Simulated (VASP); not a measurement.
Input:

```xyz
12
Lattice="3.1697 0.0000 0.0000 0.0000 3.1697 0.0000 0.0000 0.0000 28.4901" Properties=species:S:1:pos:R:3 pbc="T T T"
Nb     0.0000     1.5848     8.6418
Nb     1.5848     0.0000    10.8831
Nb     0.0000     1.5848    13.1244
Nb     1.5848     0.0000    15.3657
Nb     0.0000     1.5848    17.6070
Nb     1.5848     0.0000    19.8483
C      0.0000     1.5848    10.8831
C      1.5848     0.0000     8.6418
C      0.0000     1.5848    15.3657
C      1.5848     0.0000    13.1244
C      0.0000     1.5848    19.8483
C      1.5848     0.0000    17.6070
```

Computed with PBE GGA, VASP's PBE PAW potentials (set 64) (plane waves; VASP). Run with PREC = Normal, EDIFF = 1E-5, 450 eV cut-off, 9×9×1 Γ-centred mesh, first-order Methfessel-Paxton smearing of 0.10 eV, potentials Nb_sv C.

**Question.** The ions are relaxed. Predict the relaxed structure.

**Answer.** 
```xyz
12
Lattice="3.1697 0.0000 0.0000 0.0000 3.1697 0.0000 0.0000 0.0000 28.4901" Properties=species:S:1:pos:R:3 pbc="T T T"
Nb     0.0000     1.5848     8.7871
Nb     1.5848     0.0000    10.9220
Nb     0.0000     1.5848    13.0979
Nb     1.5848     3.1697    15.3922
Nb     0.0000     1.5848    17.5681
Nb     1.5848     0.0000    19.7030
C      0.0000     1.5848    10.8628
C      1.5848     0.0000     8.6027
C      0.0000     1.5848    15.3450
C      1.5848     0.0000    13.1451
C      0.0000     1.5848    19.8874
C      1.5848     0.0000    17.6273
```

**Question.** How much energy does the relaxation gain?

**Answer.** The energy (σ→0) changes by -42.5 meV/atom, in 13 ionic steps.

The cell is a thin slab with vacuum, built from NbC (rock salt): (100) face.
